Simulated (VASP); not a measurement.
Input:

```
CELL_PARAMETERS angstrom
      0.00000     1.84897     1.81272
      1.84897     0.00000     1.81272
      1.84897     1.84897     0.00000
ATOMIC_POSITIONS crystal
  B  0.00000 0.00000 0.00000
  N  0.25000 0.25000 0.25000
```

Computed with PBE GGA, VASP's PBE PAW potentials (set 64) (plane waves; VASP). Settings: 600 eV cut-off, 12×12×12 Γ-centred mesh, Gaussian smearing of 0.050 eV, potentials B N.

**Question.** Estimate the energy per atom (σ→0), pressure.

**Answer.** 
* **energy per atom (σ→0)**: -8.714 eV/atom
* **pressure**: -140.2 kbar

The compound is BN in the zinc blende structure. This cell was strained or had an atom moved on purpose.
